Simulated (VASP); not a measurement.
# SmSb with r2SCAN + rVV10 + U: from relaxation to properties, part 3 of 11

Wanted: the relaxed cell of SmSb and its properties. The start is a cell from a database of measured crystal structures.

VASP 6.6.1, plane waves and PAW; the level of theory is named at each step.

Still holding for the runs below: The k-mesh is coarse for a metal. DFT+U on an f shell has many metastable occupations, and no search among them was made.

So far. Step 2 (Magnetic order: ferromagnetic): The run ends ferromagnetic with a largest moment of 5.50 μB, and the mesh shows no gap.

### Step 3. Magnetic order: antiferromagnetic, q = (0, 0, 1/2)

This step: r2SCAN with rVV10, DFT+U (Sm f 7 eV), spin-polarised from an antiferromagnetic start; plane waves and PAW (Sm, Sb) (VASP 6.6.1).

System of this step: SmSb. It takes space group Fm-3m (No. 225, cubic). Conventional cell: a = 6.268 Å, b = 6.268 Å, c = 6.268 Å, α = 90.00°, β = 90.00°, γ = 90.00°. Nearest to Sm lie 6 Sb at 3.13 Å. Nearest to Sb lie 6 Sm at 3.13 Å. Farther neighbours are not listed.

Next, a pattern with opposite moments, which needs a doubled cell; q is given in the reciprocal vectors of the primitive cell.

File INCAR:

```
SYSTEM = SmSb
PREC = Accurate
ENCUT = 450
EDIFF = 1E-06
NELM = 150
ISMEAR = 0
SIGMA = 0.05
LREAL = .FALSE.
ALGO = Normal
METAGGA = R2SCAN
LUSE_VDW = .TRUE.
IVDW_NL = 2
BPARAM = 11.95
CPARAM = 0.0093
LASPH = .TRUE.
NBANDS = 29
ISPIN = 2
MAGMOM = 5 -5 0 0
LDAU = .TRUE.
LDAUTYPE = 2
LDAUL = 3 -1
LDAUU = 7 0
LDAUJ = 0 0
LDAUPRINT = 1
LMAXMIX = 6
AMIX = 0.2
BMIX = 1E-04
AMIX_MAG = 0.8
BMIX_MAG = 1E-04
LORBIT = 11
LWAVE = .FALSE.
LCHARG = .FALSE.
KPAR = 4
ISIF = 2
```

File POSCAR:

```
SmSb
1.0
    0.0000000000      3.1340000000      3.1340000000
    3.1340000000      0.0000000000      3.1340000000
    6.2680000000      6.2680000000      0.0000000000
Sm Sb
2 2
Direct
    0.5000000000      0.5000000000      0.2500000000
    0.5000000000      0.5000000000      0.7500000000
    0.0000000000      0.0000000000      0.0000000000
    0.0000000000      0.0000000000      0.5000000000
```

File KPOINTS:

```
Automatic mesh
0
Gamma
6 6 6
0 0 0
```

The projector-augmented-wave data sets are Sm and Sb (PBE family, release 64).

Started as:

```
$ mpirun -np 4 vasp_std
```

Log:

```text
[banner, memory and clock lines left out]
running    4 mpi-ranks, on    1 nodes
 distrk:  each k-point on    1 cores,    4 groups
 distr:  one band on    1 cores,    1 groups

 POSCAR found type information on POSCAR SmSb
 POSCAR found :  2 types and       4 ions
 [... a notice as in an earlier step ...]

 [... a notice as in an earlier step ...]

 LDA part: xc-table for (None), standard interpolation
 POSCAR, INCAR and KPOINTS ok, starting setup
 FFT: planning ... GRIDC
 FFT: planning ... GRID_SOFT
 FFT: planning ... GRID
 WAVECAR not read
 entering main loop
       N       E                     dE             d eps       ncg     rms          rms(c)
Total rVV10 correction in eV:      1.1382301    52.6643118
Total rVV10 correction in eV:      1.1382301    52.6643118
Total rVV10 correction in eV:      1.1382301    52.6643118
Total rVV10 correction in eV:      1.1382301    52.6643118
DAV:   1     0.297152746235E+03    0.29715E+03   -0.13443E+04  4544   0.437E+03
DAV:   2    -0.266106067605E+02   -0.32376E+03   -0.30510E+03  5733   0.443E+02
DAV:   3    -0.105231738579E+03   -0.78621E+02   -0.77200E+02  6714   0.340E+02
DAV:   4    -0.115377296101E+03   -0.10146E+02   -0.10035E+02  7395   0.917E+01
DAV:   5    -0.117388467216E+03   -0.20112E+01   -0.19919E+01  7400   0.334E+01    0.641E+01
Total rVV10 correction in eV:      1.1192365    52.6643124
Total rVV10 correction in eV:      1.1192365    52.6643124
Total rVV10 correction in eV:      1.1192365    52.6643124
Total rVV10 correction in eV:      1.1192365    52.6643124
DAV:   6    -0.126780457831E+03   -0.93920E+01   -0.86882E+01  5560   0.198E+02    0.689E+01
Total rVV10 correction in eV:      1.1348439    52.6643135
Total rVV10 correction in eV:      1.1348439    52.6643135
Total rVV10 correction in eV:      1.1348439    52.6643135
Total rVV10 correction in eV:      1.1348439    52.6643135
DAV:   7    -0.122979062890E+03    0.38014E+01   -0.91456E+00  6523   0.629E+01    0.442E+01
Total rVV10 correction in eV:      1.1549330    52.6643135
Total rVV10 correction in eV:      1.1549330    52.6643135
Total rVV10 correction in eV:      1.1549330    52.6643135
Total rVV10 correction in eV:      1.1549330    52.6643135
DAV:   8    -0.119059756353E+03    0.39193E+01   -0.21526E+01  6097   0.904E+01    0.286E+01
Total rVV10 correction in eV:      1.1652589    52.6643121
Total rVV10 correction in eV:      1.1652589    52.6643121
Total rVV10 correction in eV:      1.1652589    52.6643121
Total rVV10 correction in eV:      1.1652589    52.6643121
DAV:   9    -0.123516105659E+03   -0.44563E+01   -0.44761E+00  7408   0.640E+01    0.177E+01
Total rVV10 correction in eV:      1.1766009    52.6643121
Total rVV10 correction in eV:      1.1766009    52.6643121
Total rVV10 correction in eV:      1.1766009    52.6643121
Total rVV10 correction in eV:      1.1766009    52.6643121
DAV:  10    -0.124553276730E+03   -0.10372E+01   -0.16449E+00  7400   0.370E+01    0.133E+01
Total rVV10 correction in eV:      1.1804398    52.6643122
Total rVV10 correction in eV:      1.1804398    52.6643122
Total rVV10 correction in eV:      1.1804398    52.6643122
Total rVV10 correction in eV:      1.1804398    52.6643122
DAV:  11    -0.124974942163E+03   -0.42167E+00   -0.61237E-01  7392   0.181E+01    0.110E+01
Total rVV10 correction in eV:      1.1813512    52.6643123
Total rVV10 correction in eV:      1.1813512    52.6643123
Total rVV10 correction in eV:      1.1813512    52.6643123
Total rVV10 correction in eV:      1.1813512    52.6643123
DAV:  12    -0.125085940259E+03   -0.11100E+00   -0.17513E-01  7387   0.502E+00    0.114E+01
Total rVV10 correction in eV:      1.1813197    52.6643123
Total rVV10 correction in eV:      1.1813197    52.6643123
Total rVV10 correction in eV:      1.1813197    52.6643123
Total rVV10 correction in eV:      1.1813197    52.6643123
DAV:  13    -0.125086030800E+03   -0.90541E-04   -0.37923E-02  6527   0.952E-01    0.116E+01
Total rVV10 correction in eV:      1.1840340    52.6643123
Total rVV10 correction in eV:      1.1840340    52.6643123
Total rVV10 correction in eV:      1.1840340    52.6643123
Total rVV10 correction in eV:      1.1840340    52.6643123
DAV:  14    -0.125086827493E+03   -0.79669E-03   -0.17698E-02  6928   0.505E+00    0.123E+01
Total rVV10 correction in eV:      1.1836127    52.6643123
Total rVV10 correction in eV:      1.1836127    52.6643123
Total rVV10 correction in eV:      1.1836127    52.6643123
Total rVV10 correction in eV:      1.1836127    52.6643123
DAV:  15    -0.125087794030E+03   -0.96654E-03   -0.10967E-02  7322   0.809E-01    0.120E+01
Total rVV10 correction in eV:      1.1828180    52.6643123
Total rVV10 correction in eV:      1.1828180    52.6643123
Total rVV10 correction in eV:      1.1828180    52.6643123
Total rVV10 correction in eV:      1.1828180    52.6643123
DAV:  16    -0.125219925119E+03   -0.13213E+00   -0.37113E-02  7113   0.794E+00    0.167E+01
Total rVV10 correction in eV:      1.1819050    52.6643123
Total rVV10 correction in eV:      1.1819050    52.6643123
Total rVV10 correction in eV:      1.1819050    52.6643123
Total rVV10 correction in eV:      1.1819050    52.6643123
DAV:  17    -0.125227265162E+03   -0.73400E-02   -0.11368E-02  7240   0.177E+00    0.185E+01
Total rVV10 correction in eV:      1.1793305    52.6643123
Total rVV10 correction in eV:      1.1793305    52.6643123
Total rVV10 correction in eV:      1.1793305    52.6643123
Total rVV10 correction in eV:      1.1793305    52.6643123
DAV:  18    -0.125301642438E+03   -0.74377E-01   -0.46983E-02  5611   0.730E+00    0.221E+01
Total rVV10 correction in eV:      1.1774563    52.6643123
Total rVV10 correction in eV:      1.1774563    52.6643123
Total rVV10 correction in eV:      1.1774563    52.6643123
Total rVV10 correction in eV:      1.1774563    52.6643123
DAV:  19    -0.125357513671E+03   -0.55871E-01   -0.15274E-01  7179   0.756E+00    0.326E+01
Total rVV10 correction in eV:      1.1845384    52.6643123
Total rVV10 correction in eV:      1.1845384    52.6643123
Total rVV10 correction in eV:      1.1845384    52.6643123
Total rVV10 correction in eV:      1.1845384    52.6643123
DAV:  20    -0.125147706237E+03    0.20981E+00   -0.44265E-01  5724   0.255E+01    0.247E+01
Total rVV10 correction in eV:      1.1853076    52.6643122
Total rVV10 correction in eV:      1.1853076    52.6643122
Total rVV10 correction in eV:      1.1853076    52.6643122
Total rVV10 correction in eV:      1.1853076    52.6643122
DAV:  21    -0.125230809835E+03   -0.83104E-01   -0.20114E-01  7424   0.121E+01    0.162E+01
Total rVV10 correction in eV:      1.1868295    52.6643122
Total rVV10 correction in eV:      1.1868295    52.6643122
Total rVV10 correction in eV:      1.1868295    52.6643122
[...]
DAV:  60    -0.125256691746E+03    0.32427E-05   -0.39880E-03  5767   0.183E+00    0.824E-01
Total rVV10 correction in eV:      1.1923898    52.6643122
Total rVV10 correction in eV:      1.1923898    52.6643122
Total rVV10 correction in eV:      1.1923898    52.6643122
Total rVV10 correction in eV:      1.1923898    52.6643122
DAV:  61    -0.125256844434E+03   -0.15269E-03   -0.24651E-03  7320   0.938E-01    0.788E-01
Total rVV10 correction in eV:      1.1922498    52.6643122
Total rVV10 correction in eV:      1.1922498    52.6643122
Total rVV10 correction in eV:      1.1922498    52.6643122
Total rVV10 correction in eV:      1.1922498    52.6643122
DAV:  62    -0.125256931390E+03   -0.86955E-04   -0.24782E-03  5866   0.137E+00    0.674E-01
Total rVV10 correction in eV:      1.1923097    52.6643122
Total rVV10 correction in eV:      1.1923097    52.6643122
Total rVV10 correction in eV:      1.1923097    52.6643122
Total rVV10 correction in eV:      1.1923097    52.6643122
DAV:  63    -0.125256889583E+03    0.41806E-04   -0.12709E-03  7008   0.828E-01    0.661E-01
Total rVV10 correction in eV:      1.1922808    52.6643122
Total rVV10 correction in eV:      1.1922808    52.6643122
Total rVV10 correction in eV:      1.1922808    52.6643122
Total rVV10 correction in eV:      1.1922808    52.6643122
DAV:  64    -0.125256959044E+03   -0.69461E-04   -0.55852E-04  7246   0.420E-01    0.631E-01
Total rVV10 correction in eV:      1.1922931    52.6643122
Total rVV10 correction in eV:      1.1922931    52.6643122
Total rVV10 correction in eV:      1.1922931    52.6643122
Total rVV10 correction in eV:      1.1922931    52.6643122
DAV:  65    -0.125256968206E+03   -0.91612E-05   -0.14211E-04  5715   0.924E-02    0.646E-01
Total rVV10 correction in eV:      1.1923287    52.6643122
Total rVV10 correction in eV:      1.1923287    52.6643122
Total rVV10 correction in eV:      1.1923287    52.6643122
Total rVV10 correction in eV:      1.1923287    52.6643122
DAV:  66    -0.125256973914E+03   -0.57080E-05   -0.45665E-04  5682   0.664E-01    0.686E-01
Total rVV10 correction in eV:      1.1922993    52.6643122
Total rVV10 correction in eV:      1.1922993    52.6643122
Total rVV10 correction in eV:      1.1922993    52.6643122
Total rVV10 correction in eV:      1.1922993    52.6643122
DAV:  67    -0.125256978551E+03   -0.46378E-05   -0.33575E-04  5396   0.621E-01    0.647E-01
Total rVV10 correction in eV:      1.1922120    52.6643122
Total rVV10 correction in eV:      1.1922120    52.6643122
Total rVV10 correction in eV:      1.1922120    52.6643122
Total rVV10 correction in eV:      1.1922120    52.6643122
DAV:  68    -0.125256994900E+03   -0.16349E-04   -0.37014E-04  5993   0.598E-01    0.549E-01
Total rVV10 correction in eV:      1.1919920    52.6643122
Total rVV10 correction in eV:      1.1919920    52.6643122
Total rVV10 correction in eV:      1.1919920    52.6643122
Total rVV10 correction in eV:      1.1919920    52.6643122
DAV:  69    -0.125256902572E+03    0.92328E-04   -0.43966E-03  5465   0.217E+00    0.299E-01
Total rVV10 correction in eV:      1.1920030    52.6643122
Total rVV10 correction in eV:      1.1920030    52.6643122
Total rVV10 correction in eV:      1.1920030    52.6643122
Total rVV10 correction in eV:      1.1920030    52.6643122
DAV:  70    -0.125256978304E+03   -0.75733E-04   -0.32673E-04  7360   0.245E-01    0.316E-01
Total rVV10 correction in eV:      1.1920362    52.6643122
Total rVV10 correction in eV:      1.1920362    52.6643122
Total rVV10 correction in eV:      1.1920362    52.6643122
Total rVV10 correction in eV:      1.1920362    52.6643122
DAV:  71    -0.125257009256E+03   -0.30952E-04   -0.37501E-04  5755   0.571E-01    0.332E-01
Total rVV10 correction in eV:      1.1921778    52.6643122
Total rVV10 correction in eV:      1.1921778    52.6643122
Total rVV10 correction in eV:      1.1921778    52.6643122
Total rVV10 correction in eV:      1.1921778    52.6643122
DAV:  72    -0.125256951579E+03    0.57677E-04   -0.83748E-04  4863   0.100E+00    0.479E-01
Total rVV10 correction in eV:      1.1921466    52.6643122
Total rVV10 correction in eV:      1.1921466    52.6643122
Total rVV10 correction in eV:      1.1921466    52.6643122
Total rVV10 correction in eV:      1.1921466    52.6643122
DAV:  73    -0.125256984596E+03   -0.33017E-04   -0.17708E-04  6566   0.119E-01    0.432E-01
Total rVV10 correction in eV:      1.1921463    52.6643122
Total rVV10 correction in eV:      1.1921463    52.6643122
Total rVV10 correction in eV:      1.1921463    52.6643122
Total rVV10 correction in eV:      1.1921463    52.6643122
DAV:  74    -0.125256990123E+03   -0.55274E-05   -0.18081E-05  4559   0.179E-02    0.434E-01
Total rVV10 correction in eV:      1.1921533    52.6643122
Total rVV10 correction in eV:      1.1921533    52.6643122
Total rVV10 correction in eV:      1.1921533    52.6643122
Total rVV10 correction in eV:      1.1921533    52.6643122
DAV:  75    -0.125256996291E+03   -0.61679E-05   -0.14687E-04  5368   0.399E-01    0.447E-01
Total rVV10 correction in eV:      1.1917565    52.6643122
Total rVV10 correction in eV:      1.1917565    52.6643122
Total rVV10 correction in eV:      1.1917565    52.6643122
Total rVV10 correction in eV:      1.1917565    52.6643122
DAV:  76    -0.125256942007E+03    0.54284E-04   -0.26715E-03  5235   0.179E+00    0.123E-01
Total rVV10 correction in eV:      1.1917631    52.6643122
Total rVV10 correction in eV:      1.1917631    52.6643122
Total rVV10 correction in eV:      1.1917631    52.6643122
Total rVV10 correction in eV:      1.1917631    52.6643122
DAV:  77    -0.125256984269E+03   -0.42262E-04   -0.41228E-04  5702   0.677E-01    0.115E-01
Total rVV10 correction in eV:      1.1917572    52.6643122
Total rVV10 correction in eV:      1.1917572    52.6643122
Total rVV10 correction in eV:      1.1917572    52.6643122
Total rVV10 correction in eV:      1.1917572    52.6643122
DAV:  78    -0.125257008440E+03   -0.24171E-04   -0.36839E-04  5710   0.568E-01    0.123E-01
Total rVV10 correction in eV:      1.1917564    52.6643122
Total rVV10 correction in eV:      1.1917564    52.6643122
Total rVV10 correction in eV:      1.1917564    52.6643122
Total rVV10 correction in eV:      1.1917564    52.6643122
DAV:  79    -0.125257018202E+03   -0.97618E-05   -0.75155E-05  6232   0.240E-01    0.110E-01
Total rVV10 correction in eV:      1.1917441    52.6643122
Total rVV10 correction in eV:      1.1917441    52.6643122
Total rVV10 correction in eV:      1.1917441    52.6643122
Total rVV10 correction in eV:      1.1917441    52.6643122
DAV:  80    -0.125257021633E+03   -0.34310E-05   -0.15720E-05  4668   0.492E-02    0.920E-02
Total rVV10 correction in eV:      1.1917518    52.6643122
Total rVV10 correction in eV:      1.1917518    52.6643122
Total rVV10 correction in eV:      1.1917518    52.6643122
Total rVV10 correction in eV:      1.1917518    52.6643122
DAV:  81    -0.125257016450E+03    0.51829E-05   -0.12809E-05  4004   0.111E-01    0.856E-02
Total rVV10 correction in eV:      1.1917550    52.6643122
Total rVV10 correction in eV:      1.1917550    52.6643122
Total rVV10 correction in eV:      1.1917550    52.6643122
Total rVV10 correction in eV:      1.1917550    52.6643122
DAV:  82    -0.125257014589E+03    0.18612E-05   -0.51597E-06  3621   0.773E-02    0.815E-02
Total rVV10 correction in eV:      1.1917557    52.6643122
Total rVV10 correction in eV:      1.1917557    52.6643122
Total rVV10 correction in eV:      1.1917557    52.6643122
Total rVV10 correction in eV:      1.1917557    52.6643122
DAV:  83    -0.125257014122E+03    0.46639E-06   -0.38862E-06  4004   0.480E-02
Total rVV10 correction in eV:      1.1919222    52.6643122
Total rVV10 correction in eV:      1.1919222    52.6643122
Total rVV10 correction in eV:      1.1919222    52.6643122
Total rVV10 correction in eV:      1.1919222    52.6643122
Total rVV10 correction in eV:      1.1917635    52.6643122
Total rVV10 correction in eV:      1.1917635    52.6643122
Total rVV10 correction in eV:      1.1917635    52.6643122
Total rVV10 correction in eV:      1.1917635    52.6643122
   1 F= -.12525701E+03 E0= -.12525532E+03  d E =-.338868E-02  mag=     0.0000
```

Wall time 20 min (4 MPI ranks of Intel Xeon Platinum 8488C (Sapphire Rapids), shared host); peak memory 2.7 GiB.

(Continued in part 4 of 11.)

[Lines on the potential files, build, host, timing and source positions are cut from VASP's logs without a mark.]

[Logs are printed without paths, hosts, clocks, repeated set-up lines and the standing remarks that a program may print on its own settings, such as how far it seeks lower states.]

[Hosts, paths, dates, database ids (printed as entryN), source tags and the programs' standing remarks are cut or masked in the printed files.]

[A measured line is paired with the nearest computed mode of its activity, which favours agreement.]

[In band tables of VASP the shares of atoms and orbitals are scaled to a sum of 1 inside the atoms' spheres.]
